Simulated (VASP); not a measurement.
# NaSr2ReO6 (Fm-3m) in VASP: single point with r2SCAN

Aim: the single point of NaSr2ReO6 with r2SCAN.

Everything below comes from runs of VASP 6.6.1. Logs are shortened: lines on timing, memory, paths and dates and some standing lists are left out, and cuts for length are marked.

## Step 1: The cell of the first run

Symmetry: Fm-3m, No. 225, cubic system. The conventional cell has a = 8.070 Å, b = 8.070 Å, c = 8.070 Å, α = 90.00°, β = 90.00°, γ = 90.00°. Na (site symmetry m-3m) has 6 O at 2.23 Å within 2.9 Å. Sr (site symmetry -43m) has 12 O at 2.86 Å and 4 Na at 3.49 Å and 4 Re at 3.49 Å within 3.8 Å. Within 2.4 Å of Re (site symmetry m-3m) lie 6 O at 1.81 Å. O (site symmetry 4mm) has 1 Re at 1.81 Å and 1 Na at 2.23 Å within 2.4 Å.

## Step 2: Single point, r2SCAN

File POSCAR:

```
NaSr2ReO6
1.0
    0.0000000000      4.0351230000      4.0351230000
    4.0351230000      0.0000000000      4.0351230000
    4.0351230000      4.0351230000      0.0000000000
Na Sr Re O
1 2 1 6
Direct
    0.5000000000      0.5000000000      0.5000000000
    0.2500000000      0.2500000000      0.2500000000
    0.7500000000      0.7500000000      0.7500000000
    0.0000000000      0.0000000000      0.0000000000
    0.7760000000      0.2240000000      0.2240000000
    0.2240000000      0.7760000000      0.2240000000
    0.2240000000      0.7760000000      0.7760000000
    0.7760000000      0.2240000000      0.7760000000
    0.2240000000      0.2240000000      0.7760000000
    0.7760000000      0.7760000000      0.2240000000
```

File INCAR.step1:

```
SYSTEM = NaSr2ReO6
PREC = Accurate ; ENCUT = 520
ISMEAR = -1 ; SIGMA = 0.1
LREAL = .FALSE. ; LASPH = .TRUE.
NELM = 100 ; NBANDS = 46
GGA = PE ; ALGO = Normal
EDIFF = 1E-4 ; LWAVE = .TRUE.
LCHARG = .FALSE.
```

File INCAR.step2:

```
SYSTEM = NaSr2ReO6
PREC = Accurate ; ENCUT = 520
EDIFF = 1E-6 ; ISMEAR = -1
SIGMA = 0.1 ; LREAL = .FALSE.
LASPH = .TRUE. ; NELM = 100
ALGO = Normal ; ISIF = 2
LWAVE = .FALSE. ; LCHARG = .FALSE.
METAGGA = R2SCAN ; LMIXTAU = .TRUE.
NBANDS = 46 ; ISTART = 1
```

File KPOINTS:

```
Automatic mesh
0
G
  6 6 6
  0 0 0
```

Potentials or basis: VASP PAW PBE potentials, release 64 (Na_pv, Sr_sv, Re, O).

Command:

```console
$ cat potpaw_PBE.64/Na_pv/POTCAR potpaw_PBE.64/Sr_sv/POTCAR potpaw_PBE.64/Re/POTCAR potpaw_PBE.64/O/POTCAR > POTCAR
$ cp INCAR.step1 INCAR
$ mpirun -np 1 vasp_std > vasp.out
$ cp INCAR.step2 INCAR
$ mpirun -np 1 vasp_std > vasp.out
```

OUTCAR:

```text
SYSTEM = NaSr2ReO6
   PREC = Accurate
   ENCUT = 520
   EDIFF = 1E-6
   ISMEAR = -1
   LREAL = .FALSE.
   LASPH = .TRUE.
   NELM = 100
   ISIF = 2
   METAGGA = R2SCAN
   ISTART = 1

 ion  position               nearest neighbor table
   1  0.500  0.500  0.500-   5 2.23   6 2.23   7 2.23   8 2.23   9 2.23  10 2.23   2 3.49   3 3.49
                             2 3.49   2 3.49   2 3.49   3 3.49   3 3.49   3 3.49
   2  0.250  0.250  0.250-   5 2.86   8 2.86  10 2.86   6 2.86   7 2.86  10 2.86   7 2.86   8 2.86
                             9 2.86   5 2.86   6 2.86   9 2.86   4 3.49   1 3.49   4 3.49   4 3.49
   3  0.750  0.750  0.750-   7 2.86   8 2.86  10 2.86   5 2.86   6 2.86  10 2.86   5 2.86   8 2.86
                             9 2.86   6 2.86   7 2.86   9 2.86   1 3.49   4 3.49   1 3.49   1 3.49
   4  0.000  0.000  0.000-   5 1.81   6 1.81   7 1.81   8 1.81   9 1.81  10 1.81   2 3.49   3 3.49
                             3 3.49   3 3.49   3 3.49   2 3.49   2 3.49   2 3.49
   5  0.776  0.224  0.224-   4 1.81   1 2.23   3 2.86   2 2.86   3 2.86   2 2.86
   6  0.224  0.776  0.224-   4 1.81   1 2.23   3 2.86   2 2.86   3 2.86   2 2.86
   7  0.224  0.776  0.776-   4 1.81   1 2.23   3 2.86   3 2.86   2 2.86   2 2.86
   8  0.776  0.224  0.776-   4 1.81   1 2.23   3 2.86   3 2.86   2 2.86   2 2.86
   9  0.224  0.224  0.776-   4 1.81   1 2.23   3 2.86   2 2.86   3 2.86   2 2.86
  10  0.776  0.776  0.224-   4 1.81   1 2.23   3 2.86   3 2.86   2 2.86   2 2.86

  LATTYP: Found a face centered cubic cell.
 ALAT       =     8.0702460000

  Lattice vectors:

 A1 = (   0.0000000000,   4.0351230000,   4.0351230000)
 A2 = (   4.0351230000,   0.0000000000,   4.0351230000)
 A3 = (   4.0351230000,   4.0351230000,   0.0000000000)

Analysis of symmetry for initial positions (statically):
=====================================================================
 Subroutine PRICEL returns:
 Original cell was already a primitive cell.

 Routine SETGRP: Setting up the symmetry group for a
 face centered cubic supercell.

 Subroutine GETGRP returns: Found 48 space group operations
 (whereof 48 operations were pure point group operations)
 out of a pool of 48 trial point group operations.

The static configuration has the point symmetry O_h .

Analysis of symmetry for dynamics (positions and initial velocities):
=====================================================================
 Subroutine PRICEL returns:
 Original cell was already a primitive cell.

 Routine SETGRP: Setting up the symmetry group for a
 face centered cubic supercell.

 Subroutine GETGRP returns: Found 48 space group operations
 (whereof 48 operations were pure point group operations)
 out of a pool of 48 trial point group operations.

The dynamic configuration has the point symmetry O_h .

 Subroutine INISYM returns: Found 48 space group operations
 (whereof 48 operations are pure point group operations),
 and found     1 'primitive' translations

----------------------------------------------------------------------------------------

                                     Primitive cell

  volume of cell :     131.4015

  direct lattice vectors                    reciprocal lattice vectors
     0.000000000  4.035123000  4.035123000    -0.123911960  0.123911960  0.123911960
     4.035123000  0.000000000  4.035123000     0.123911960 -0.123911960  0.123911960
     4.035123000  4.035123000  0.000000000     0.123911960  0.123911960 -0.123911960

  length of vectors
     5.706525672  5.706525672  5.706525672     0.214621810  0.214621810  0.214621810

  position of ions in fractional coordinates (direct lattice)
     0.500000000  0.500000000  0.500000000
     0.250000000  0.250000000  0.250000000
     0.750000000  0.750000000  0.750000000
     0.000000000  0.000000000  0.000000000
     0.776000000  0.224000000  0.224000000
     0.224000000  0.776000000  0.224000000
     0.224000000  0.776000000  0.776000000
     0.776000000  0.224000000  0.776000000
     0.224000000  0.224000000  0.776000000
     0.776000000  0.776000000  0.224000000

  ion indices of the primitive-cell ions
   primitive index   ion index
                 1           1
                 2           2
                 3           3
                 4           4
                 5           5
                 6           6
                 7           7
                 8           8
                 9           9
                10          10

----------------------------------------------------------------------------------------

 KPOINTS: Automatic mesh

Automatic generation of k-mesh.
 Grid dimensions read from file:
 generate k-points for:    6    6    6

 Generating k-lattice:

  Cartesian coordinates                     Fractional coordinates (reciprocal lattice)
    -0.020651993  0.020651993  0.020651993     0.166666667  0.000000000  0.000000000
     0.020651993 -0.020651993  0.020651993     0.000000000  0.166666667  0.000000000
     0.020651993  0.020651993 -0.020651993     0.000000000  0.000000000  0.166666667

  Length of vectors
     0.035770302  0.035770302  0.035770302

  Shift w.r.t. Gamma in fractional coordinates (k-lattice)
     0.000000000  0.000000000  0.000000000

 Subroutine IBZKPT returns following result:
 ===========================================

 Found     16 irreducible k-points:

 Following reciprocal coordinates:
            Coordinates               Weight
  0.000000  0.000000  0.000000      1.000000
  0.166667  0.000000  0.000000      8.000000
  0.333333  0.000000  0.000000      8.000000
  0.500000  0.000000  0.000000      4.000000
  0.166667  0.166667  0.000000      6.000000
  0.333333  0.166667  0.000000     24.000000
[... 8 lines left out ...]
 -0.333333  0.333333  0.166667     24.000000
 -0.333333  0.500000  0.166667     12.000000
   k-points           NKPTS =     16   k-points in BZ     NKDIM =     16   number of bands    NBANDS=     46
   number of dos      NEDOS =    301   number of ions     NIONS =     10
   total plane-waves  NPLWV =  74088
   dimension x,y,z NGX =    42 NGY =   42 NGZ =   42
   dimension x,y,z NGXF=    84 NGYF=   84 NGZF=   84
   ions per type =               1   2   1   6
   NGX,Y,Z   is equivalent  to a cutoff of  12.24, 12.24, 12.24 a.u.
   NGXF,Y,Z  is equivalent  to a cutoff of  24.47, 24.47, 24.47 a.u.
 SYSTEM =  NaSr2ReO6
   PREC   = accura    normal or accurate (medium, high low for compatibility)
   ISTART =      1    job   : 0-new  1-cont  2-samecut
   ICHARG =      0    charge: 1-file 2-atom 10-const
   ISPIN  =      1    spin polarized calculation?
   LNONCOLLINEAR =      F non collinear calculations
   LSORBIT =      F    spin-orbit coupling
   LASPH  =      T    aspherical Exc in radial PAW
   ENCUT  =  520.0 eV  38.22 Ry    6.18 a.u.  10.61 10.61 10.61*2*pi/ulx,y,z
   NELM   =    100;   NELMIN=  2; NELMDL=  0     # of ELM steps
   EDIFF  = 0.1E-05   stopping-criterion for ELM
   LREAL  =      F    real-space projection
   EDIFFG = 0.1E-04   stopping-criterion for IOM
   NSW    =      0    number of steps for IOM
   IBRION =     -1    ionic relax: 0-MD 1-quasi-New 2-CG
   NFREE  =      0    steps in history (QN), initial steepest desc. (CG)
   ISIF   =      2    stress and relaxation
   ISYM   =      2    0-nonsym 1-usesym 2-fastsym
   POTIM  = 0.5000    time-step for ionic-motion
   TEBEG  =    0.0;   TEEND  =   0.0 temperature during run
   PSTRESS=    0.0 pullay stress
   NELECT =      70.0000    total number of electrons
   NUPDOWN=      -1.0000    fix difference up-down
   EMIN   =  10.00;   EMAX   =-10.00  energy-range for DOS
   EFERMI =   0.00;   METHOD = LEGACY
   ISMEAR =    -1;   SIGMA  =   0.10  broadening in eV -4-tet -1-fermi 0-gaus
   EFERMI_NEDOS =   21; number of points for ismear=-14 and -15
   IALGO  =     38    algorithm
   IMIX   =      4    mixing-type and parameters
     AMIX     =   0.40;   BMIX     =  1.00
     AMIX_MAG =   1.60;   BMIX_MAG =  1.00
  volume/ion in A,a.u.               =      13.14        88.67
  Fermi-wavevector in a.u.,A,eV,Ry     =   1.327111  2.507877 23.962919  1.761225
  Thomas-Fermi vector in A             =   2.456448
   LORBIT       =      0    0 simple, 1 ext, 2 COOP (PROOUT), +10 PAW based schemes
   METAGGA = R2SCAN    functional components
   LHFCALC =     F    Hartree Fock is set to
   AEXX    =    0.0000 exact exchange contribution
   IVDW    =     0    specifies the selected vdW correction
   LEPSILON=     F    determine dielectric tensor
   LRPA    =     F    only Hartree local field effects (RPA)
 non-spin polarized calculation
  energy-cutoff  :      520.00
  volume of cell :      131.40
 maximum number of plane-waves:      3582
   NGX = 21   NGY = 21   NGZ = 21

 number of electron      69.9999997 magnetization

 Free energy of the ion-electron system (eV)
  ---------------------------------------------------
  ext. energy  EPLUGINS =         0.00000000
  ---------------------------------------------------
  free energy    TOTEN  =      -145.68322981 eV

  energy without entropy =     -145.68322757  energy(sigma->0) =     -145.68322869

 E-fermi :   3.3728     XC(G=0): -11.1097

 val. band max:        2.0251050429   @ k =   0.0000   0.0000   0.0000
 cond. band min:       4.5620601247   @ k =   0.5000   0.5000   0.0000
 fundamental gap:      2.5369550818
 Fermi energy:         3.3727572445

 k-point     1 :       0.0000    0.0000    0.0000
  band No.  band energies     occupation
      1     -32.5551      2.00000
      2     -32.5195      2.00000
      3     -18.9257      2.00000
      4     -18.9252      2.00000
      5     -18.9252      2.00000
      6     -17.0221      2.00000
[... 38 lines left out ...]
     45      10.2988      0.00000
     46      10.2988      0.00000
[... 694 lines left out ...]
      6     -17.0597      2.00000
[... 38 lines left out ...]
     45      10.9028      0.00000
     46      11.0774      0.00000

------------------------ aborting loop because EDIFF is reached ----------------------------------------

  FORCE on cell =-STRESS in cart. coord.  units (eV):
  Direction    XX          YY          ZZ          XY          YZ          ZX
  --------------------------------------------------------------------------------------
  -------------------------------------------------------------------------------------
  Total       10.2291589     10.2291589     10.2291589      0.0000000     -0.0000000      0.0000000
  in kB      124.7240427    124.7240427    124.7240427      0.0000000     -0.0000000      0.0000000
  external PRESSURE =     124.7240427 kB  Pullay stress =       0.0000000 kB

 VOLUME and BASIS-vectors are now :
 -----------------------------------------------------------------------------
  energy-cutoff  :      520.00
  volume of cell :      131.40
      direct lattice vectors                 reciprocal lattice vectors
     0.000000000  4.035123000  4.035123000    -0.123911960  0.123911960  0.123911960
     4.035123000  0.000000000  4.035123000     0.123911960 -0.123911960  0.123911960
     4.035123000  4.035123000  0.000000000     0.123911960  0.123911960 -0.123911960

 POSITION                                       TOTAL-FORCE (eV/Angst)
 -----------------------------------------------------------------------------------
      4.03512      4.03512      4.03512         0.000000      0.000000     -0.000000
      2.01756      2.01756      2.01756         0.000000      0.000000      0.000000
      6.05268      6.05268      6.05268         0.000000      0.000000     -0.000000
      0.00000      0.00000      0.00000         0.000000      0.000000     -0.000000
      1.80774      4.03512      4.03512         3.458861      0.000000      0.000000
      4.03512      1.80774      4.03512         0.000000      3.458861      0.000000
      6.26251      4.03512      4.03512        -3.458861      0.000000      0.000000
      4.03512      6.26251      4.03512         0.000000     -3.458861      0.000000
      4.03512      4.03512      1.80774         0.000000      0.000000      3.458861
      4.03512      4.03512      6.26251         0.000000      0.000000     -3.458861
 -----------------------------------------------------------------------------------
    total drift:                                0.000000      0.000000      0.000000

  FREE ENERGIE OF THE ION-ELECTRON SYSTEM (eV)
  ---------------------------------------------------
  free  energy   TOTEN  =      -145.6832298059 eV

  energy  without entropy=     -145.6832275671  energy(sigma->0) =     -145.68322869
```

Wall time 6.5 min (1 thread of Intel Xeon Platinum 8488C (Sapphire Rapids), shared host); peak memory 0.34 GiB.

What came out:

```yaml
Free_energy: -145.6832 eV
Pressure: 12.5 GPa
Largest_force: 3.459 eV/Å
Band_gap_on_the_k_mesh: 2.54 eV (least direct gap 2.61 eV)
```

Forces in eV/Å, atoms in the order of the input:
```
Na   0.000  0.000  0.000
Sr   0.000  0.000  0.000
Sr   0.000  0.000  0.000
Re   0.000  0.000  0.000
O    3.459  0.000  0.000
O    0.000  3.459  0.000
O   -3.459  0.000  0.000
O    0.000 -3.459  0.000
O    0.000  0.000  3.459
O    0.000  0.000 -3.459
```

Caveat: the PAW data sets were made with another functional, which shifts forces and pressure a little; spin-orbit coupling is left out, which moves the levels of the heavy elements.
